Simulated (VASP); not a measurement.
These are optB88-vdW, VASP's PBE PAW potentials (set 64) (plane waves; VASP) values and carry that method's errors.

Input for VASP

**POSCAR**
```
TiSe2
1
    1.7370218490    -3.0086101630     0.0000000000
    1.7370218490     3.0086101630    -0.0000000000
   -0.0000000000     0.0000000000     6.0235941790
Ti Se
1 2
Direct
  0.0000000000   0.0000000000   0.0000000000
  0.3333330000   0.6666670000   0.2568247529
  0.6666670000   0.3333330000   0.7431752471
```

### INCAR
```
PARAM2  =  0.22
AGGAC  =  0.0
LMAXMIX  =  4
IBRION  =  2
PARAM1  =  0.1833333333
LCHARG  =  .FALSE.
ISIF  =  3   # ions, shape and volume
LUSE_VDW  =  .TRUE.
ALGO  =  Normal   # blocked Davidson
LREAL  =  .FALSE.   # projection in real space or not
SIGMA  =  0.1
EDIFFG  =  -0.02   # ionic stop
LWAVE  =  .FALSE.
NELM  =  100   # most electronic steps
NSW  =  60   # most ionic steps
PREC  =  Accurate
SYSTEM  =  TiSe2
LASPH  =  .TRUE.
GGA  =  BO
ENCUT  =  520   # plane-wave cut-off (eV)
ISMEAR  =  1
EDIFF  =  1E-6   # SCF stop (eV)
```

### KPOINTS
```
Automatic mesh
0
Gamma
9 9 5
0 0 0
```

POTCAR, in this order: Ti_sv Se (PBE.64 set). Program: vasp_std.

Energy and stress use the plane-wave basis of the starting cell.

Task: Estimate the energy per atom (σ→0), volume per atom, band gap (on the k-mesh).

Result: 
| Item | Value |
|---|---|
| energy per atom (σ→0) | -4.016 eV/atom |
| band gap (on the k-mesh) | none (metal, semimetal or under 0.01 eV) |
| volume per atom | 21.94 Å^3/atom |

OSZICAR:
```
...
DAV:   1    -0.120498479988E+02   -0.28191E-02   -0.12724E-01  1760   0.445E+00    0.331E-01
DAV:   2    -0.120482219751E+02    0.16260E-02   -0.73131E-03  1672   0.809E-01    0.178E-01
DAV:   3    -0.120476485964E+02    0.57338E-03   -0.20327E-03  2392   0.410E-01    0.614E-02
DAV:   4    -0.120476488480E+02   -0.25156E-06   -0.42330E-04  1952   0.174E-01    0.334E-02
DAV:   5    -0.120476372863E+02    0.11562E-04   -0.21376E-04  2368   0.852E-02    0.274E-02
DAV:   6    -0.120476358631E+02    0.14233E-05   -0.31212E-05  2264   0.420E-02    0.810E-03
DAV:   7    -0.120476358516E+02    0.11441E-07   -0.92149E-07  1160   0.849E-03
   5 F= -.12047636E+02 E0= -.12047426E+02  d E =-.491144E-02
```

The compound is TiSe2 in the 1T layered structure. This run relaxes it. Symmetry was kept, so distortions that lower it aren't found. The start is the result of an earlier pass.
